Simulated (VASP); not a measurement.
# Ta3Au (Fm-3m) in VASP: relaxation of cell and atoms with PBEsol

Aim: the relaxation of cell and atoms of Ta3Au with PBEsol.

All numbers are computed with VASP 6.6.1; they aren't measurements. Logs are shortened: lines on timing, memory, paths and dates and some standing lists are left out, and cuts for length are marked.

## 1. The cell of the first run

Symmetry: Fm-3m, No. 225, cubic system. Conventional cell: a = 6.170 Å, b = 6.170 Å, c = 6.170 Å, α = 90.00°, β = 90.00°, γ = 90.00°. Au (site symmetry m-3m) has 14 Ta at 2.67 to 3.08 Å within 3.5 Å. Within 3.5 Å of Ta (site symmetry m-3m) lie 8 Ta at 2.67 Å and 6 Au at 3.08 Å. Within 3.5 Å of Ta (site symmetry -43m) lie 4 Au at 2.67 Å and 10 Ta at 2.67 to 3.09 Å.

## 2. Relaxation of cell and atoms, PBEsol

The input, INCAR:

```
SYSTEM = Ta3Au
PREC = Accurate
ENCUT = 500
EDIFF = 1E-7
ISMEAR = 1
SIGMA = 0.05
LREAL = .False.
LASPH = .True.
NELM = 120
ALGO = Normal
ISIF = 3
LWAVE = .False.
LCHARG = .False.
GGA = PS
IBRION = 2
NSW = 80
EDIFFG = -0.02
GGA_COMPAT = .False.
NELMIN = 4
```

The input, KPOINTS:

```
Automatic mesh
0
Gamma
  7 7 7
  0 0 0
```

The input, POSCAR:

```
Ta3Au
1.0
    0.0000000000      3.0850000000      3.0850000000
    3.0850000000      0.0000000000      3.0850000000
    3.0850000000      3.0850000000      0.0000000000
Au Ta
1 3
Direct
    0.0000000000      0.0000000000      0.0000000000
    0.5000000000      0.5000000000      0.5000000000
    0.2500000000      0.2500000000      0.2500000000
    0.7500000000      0.7500000000      0.7500000000
```

Potentials or basis: VASP PAW PBE potentials, release 64 (Au, Ta_pv).

Run with:

```bash
cat potpaw_PBE.64/Au/POTCAR potpaw_PBE.64/Ta_pv/POTCAR > POTCAR
mpirun -np 1 vasp_std > vasp.out
```

OUTCAR:

```text
SYSTEM = Ta3Au
   PREC = Accurate
   ENCUT = 500
   EDIFF = 1E-7
   ISMEAR = 1
   LREAL = .False.
   LASPH = .True.
   NELM = 120
   ISIF = 3
   GGA = PS
   IBRION = 2
   NSW = 80
   EDIFFG = -0.02
   NELMIN = 4

 ion  position               nearest neighbor table
   1  0.000  0.000  0.000-   4 2.67   4 2.67   4 2.67   3 2.67   4 2.67   3 2.67   3 2.67   3 2.67
                             2 3.08   2 3.08   2 3.08   2 3.08   2 3.08   2 3.08
   2  0.500  0.500  0.500-   3 2.67   3 2.67   3 2.67   3 2.67   4 2.67   4 2.67   4 2.67   4 2.67
                             1 3.08   1 3.08   1 3.08   1 3.08   1 3.08   1 3.08
   3  0.250  0.250  0.250-   1 2.67   1 2.67   1 2.67   1 2.67   2 2.67   2 2.67   2 2.67   2 2.67
                             4 3.08   4 3.08   4 3.08   4 3.08   4 3.08   4 3.08
   4  0.750  0.750  0.750-   2 2.67   2 2.67   2 2.67   1 2.67   2 2.67   1 2.67   1 2.67   1 2.67
                             3 3.08   3 3.08   3 3.08   3 3.08   3 3.08   3 3.08

  LATTYP: Found a face centered cubic cell.
 ALAT       =     6.1700000000

  Lattice vectors:

 A1 = (   0.0000000000,   3.0850000000,   3.0850000000)
 A2 = (   3.0850000000,   0.0000000000,   3.0850000000)
 A3 = (   3.0850000000,   3.0850000000,   0.0000000000)

Analysis of symmetry for initial positions (statically):
=====================================================================
 Subroutine PRICEL returns:
 Original cell was already a primitive cell.

 Routine SETGRP: Setting up the symmetry group for a
 face centered cubic supercell.

 Subroutine GETGRP returns: Found 48 space group operations
 (whereof 48 operations were pure point group operations)
 out of a pool of 48 trial point group operations.

The static configuration has the point symmetry O_h .

Analysis of symmetry for dynamics (positions and initial velocities):
=====================================================================
 Subroutine PRICEL returns:
 Original cell was already a primitive cell.

 Routine SETGRP: Setting up the symmetry group for a
 face centered cubic supercell.

 Subroutine GETGRP returns: Found 48 space group operations
 (whereof 48 operations were pure point group operations)
 out of a pool of 48 trial point group operations.

The dynamic configuration has the point symmetry O_h .

 Subroutine INISYM returns: Found 48 space group operations
 (whereof 48 operations are pure point group operations),
 and found     1 'primitive' translations

----------------------------------------------------------------------------------------

                                     Primitive cell

  volume of cell :      58.7213

  direct lattice vectors                    reciprocal lattice vectors
     0.000000000  3.085000000  3.085000000    -0.162074554  0.162074554  0.162074554
     3.085000000  0.000000000  3.085000000     0.162074554 -0.162074554  0.162074554
     3.085000000  3.085000000  0.000000000     0.162074554  0.162074554 -0.162074554

  length of vectors
     4.362848840  4.362848840  4.362848840     0.280721363  0.280721363  0.280721363

  position of ions in fractional coordinates (direct lattice)
     0.000000000  0.000000000  0.000000000
     0.500000000  0.500000000  0.500000000
     0.250000000  0.250000000  0.250000000
     0.750000000  0.750000000  0.750000000

  ion indices of the primitive-cell ions
   primitive index   ion index
                 1           1
                 2           2
                 3           3
                 4           4

----------------------------------------------------------------------------------------

 KPOINTS: Automatic mesh

Automatic generation of k-mesh.
 Grid dimensions read from file:
 generate k-points for:    7    7    7

 Generating k-lattice:

  Cartesian coordinates                     Fractional coordinates (reciprocal lattice)
    -0.023153508  0.023153508  0.023153508     0.142857143  0.000000000  0.000000000
     0.023153508 -0.023153508  0.023153508     0.000000000  0.142857143  0.000000000
     0.023153508  0.023153508 -0.023153508     0.000000000  0.000000000  0.142857143

  Length of vectors
     0.040103052  0.040103052  0.040103052

  Shift w.r.t. Gamma in fractional coordinates (k-lattice)
     0.000000000  0.000000000  0.000000000

 Subroutine IBZKPT returns following result:
 ===========================================

 Found     20 irreducible k-points:

 Following reciprocal coordinates:
            Coordinates               Weight
  0.000000  0.000000  0.000000      1.000000
  0.142857  0.000000  0.000000      8.000000
  0.285714  0.000000  0.000000      8.000000
  0.428571  0.000000  0.000000      8.000000
  0.142857  0.142857  0.000000      6.000000
  0.285714  0.142857  0.000000     24.000000
[... 12 lines left out ...]
 -0.428571  0.428571  0.142857     24.000000
 -0.285714  0.428571  0.142857     24.000000
   k-points           NKPTS =     20   k-points in BZ     NKDIM =     20   number of bands    NBANDS=     26
   number of dos      NEDOS =    301   number of ions     NIONS =      4
   total plane-waves  NPLWV =  32768
   dimension x,y,z NGX =    32 NGY =   32 NGZ =   32
   dimension x,y,z NGXF=    64 NGYF=   64 NGZF=   64
   ions per type =               1   3
   NGX,Y,Z   is equivalent  to a cutoff of  12.19, 12.19, 12.19 a.u.
   NGXF,Y,Z  is equivalent  to a cutoff of  24.39, 24.39, 24.39 a.u.
 SYSTEM =  Ta3Au
   PREC   = accura    normal or accurate (medium, high low for compatibility)
   ISTART =      0    job   : 0-new  1-cont  2-samecut
   ICHARG =      2    charge: 1-file 2-atom 10-const
   ISPIN  =      1    spin polarized calculation?
   LNONCOLLINEAR =      F non collinear calculations
   LSORBIT =      F    spin-orbit coupling
   LASPH  =      T    aspherical Exc in radial PAW
   ENCUT  =  500.0 eV  36.75 Ry    6.06 a.u.   7.95  7.95  7.95*2*pi/ulx,y,z
   NELM   =    120;   NELMIN=  4; NELMDL= -5     # of ELM steps
   EDIFF  = 0.1E-06   stopping-criterion for ELM
   LREAL  =      F    real-space projection
   EDIFFG = -.2E-01   stopping-criterion for IOM
   NSW    =     80    number of steps for IOM
   IBRION =      2    ionic relax: 0-MD 1-quasi-New 2-CG
   NFREE  =      1    steps in history (QN), initial steepest desc. (CG)
   ISIF   =      3    stress and relaxation
   ISYM   =      2    0-nonsym 1-usesym 2-fastsym
   POTIM  = 0.5000    time-step for ionic-motion
   TEBEG  =    0.0;   TEEND  =   0.0 temperature during run
   PSTRESS=    0.0 pullay stress
   NELECT =      44.0000    total number of electrons
   NUPDOWN=      -1.0000    fix difference up-down
   EMIN   =  10.00;   EMAX   =-10.00  energy-range for DOS
   EFERMI =   0.00;   METHOD = LEGACY
   ISMEAR =     1;   SIGMA  =   0.05  broadening in eV -4-tet -1-fermi 0-gaus
   EFERMI_NEDOS =   21; number of points for ismear=-14 and -15
   IALGO  =     38    algorithm
   IMIX   =      4    mixing-type and parameters
     AMIX     =   0.40;   BMIX     =  1.00
     AMIX_MAG =   1.60;   BMIX_MAG =  1.00
  volume/ion in A,a.u.               =      14.68        99.07
  Fermi-wavevector in a.u.,A,eV,Ry     =   1.486942  2.809912 30.082415  2.210995
  Thomas-Fermi vector in A             =   2.600165
   LORBIT       =      0    0 simple, 1 ext, 2 COOP (PROOUT), +10 PAW based schemes
   GGA     = PS    functional components
   LHFCALC =     F    Hartree Fock is set to
   AEXX    =    0.0000 exact exchange contribution
   IVDW    =     0    specifies the selected vdW correction
   LEPSILON=     F    determine dielectric tensor
   LRPA    =     F    only Hartree local field effects (RPA)
 conjugate gradient relaxation of ions
 non-spin polarized calculation
 Methfessel and Paxton  Order N= 1 SIGMA  =   0.05
  energy-cutoff  :      500.00
  volume of cell :       58.72
 maximum number of plane-waves:      1502
   NGX = 15   NGY = 15   NGZ = 15

--------------------------------------- Ionic step        1  -------------------------------------------

 number of electron      44.0000007 magnetization

 Free energy of the ion-electron system (eV)
  ---------------------------------------------------
  ext. energy  EPLUGINS =         0.00000000
  ---------------------------------------------------
  free energy    TOTEN  =       -39.80996251 eV

  energy without entropy =      -39.80946517  energy(sigma->0) =      -39.80979673

------------------------ aborting loop because EDIFF is reached ----------------------------------------

  FORCE on cell =-STRESS in cart. coord.  units (eV):
  Direction    XX          YY          ZZ          XY          YZ          ZX
  --------------------------------------------------------------------------------------
  -------------------------------------------------------------------------------------
  Total       18.9809267     18.9809267     18.9809267     -0.0000000      0.0000000     -0.0000000
  in kB      517.8839997    517.8839997    517.8839997     -0.0000000      0.0000000     -0.0000000
  external PRESSURE =     517.8839997 kB  Pullay stress =       0.0000000 kB
[... 23 lines left out ...]
  energy  without entropy=      -39.8094651660  energy(sigma->0) =      -39.80979673

--------------------------------------- Ionic step        2  -------------------------------------------

 number of electron      44.0000010 magnetization

 E-fermi :   3.0029     XC(G=0): -10.6533

 val. band max:        3.0022170372   @ k =   0.2857   0.2857   0.0000
 cond. band min:       3.0845250310   @ k =  -0.2857   0.1429   0.0000
 fundamental gap:      0.0823079938
 Fermi energy:         3.0028815796

 k-point     1 :       0.0000    0.0000    0.0000
  band No.  band energies     occupation
      1     -32.2049      2.00000
      2     -32.2049      2.00000
      3     -32.2049      2.00000
      4     -32.1817      2.00000
      5     -32.1817      2.00000
      6     -32.1817      2.00000
[... 680 lines left out ...]
  energy  without entropy=      -41.2928337522  energy(sigma->0) =      -41.29371377

--------------------------------------- Ionic step        5  -------------------------------------------

 number of electron      44.0000000 magnetization

 Free energy of the ion-electron system (eV)
  ---------------------------------------------------
  ext. energy  EPLUGINS =         0.00000000
  ---------------------------------------------------
  free energy    TOTEN  =       -41.29600531 eV

  energy without entropy =      -41.29472455  energy(sigma->0) =      -41.29557839

 E-fermi :   7.1476     XC(G=0): -12.9096

 val. band max:        7.0025532917   @ k =   0.2857   0.2857   0.0000
 cond. band min:       7.1487071374   @ k =  -0.4286   0.4286   0.1429
 fundamental gap:      0.1461538457
 Fermi energy:         7.1476331368

 k-point     1 :       0.0000    0.0000    0.0000
  band No.  band energies     occupation
      1     -27.3712      2.00000
      2     -27.3712      2.00000
      3     -27.3712      2.00000
      4     -27.3000      2.00000
      5     -27.3000      2.00000
      6     -27.3000      2.00000
[... 600 lines left out ...]
  FREE ENERGIE OF THE ION-ELECTRON SYSTEM (eV)
  ---------------------------------------------------
  free  energy   TOTEN  =       -41.2960053079 eV

  energy  without entropy=      -41.2947245525  energy(sigma->0) =      -41.29557839

 reached required accuracy - stopping structural energy minimisation
```

Wall time 1.7 min (1 thread of Intel Xeon Platinum 8259CL at 2.50GHz (Skylake/Cascade Lake), shared host); peak memory 0.2 GiB.

What came out:

```yaml
Free_energy: -41.2960 eV
Relaxed_volume: 17.35 Å³/atom
Relaxed_cell: a = 4.613 Å, b = 4.613 Å, c = 4.613 Å, α = 60.00°, β = 60.00°, γ = 60.00°
Space_group_after_relaxing_to_0.1_Å: Fm-3m (No. 225)
Pressure_after_relaxing: 0.0 GPa
Band_gap_on_the_k_mesh: zero (bands 22 and 23 overlap by 0.92 eV)
```

Final structure:
```yaml
crystal:
  lattice:
    - [0.00000, 3.26158, 3.26158]
    - [3.26158, 0.00000, 3.26158]
    - [3.26158, 3.26158, 0.00000]
  atoms:
    - { symbol: Au, position: [0.00000, 0.00000, 0.00000] }
    - { symbol: Ta, position: [0.50000, 0.50000, 0.50000] }
    - { symbol: Ta, position: [0.25000, 0.25000, 0.25000] }
    - { symbol: Ta, position: [0.75000, 0.75000, 0.75000] }
```

Levels at points of the mesh, in eV from the Fermi level:
```
           k point  band 19  band 20  band 21  band 22  band 23  band 24  band 25  band 26
(0.00, 0.00, 0.00)    -1.27    -1.27    -0.57    -0.57    -0.57     3.81     4.13     4.13
```

Caveat: the volume moved by over 15 % at a fixed basis, so the end points are rough; the PAW data sets were made with another functional, which shifts forces and pressure a little; spin-orbit coupling is left out, which moves the levels of the heavy elements.
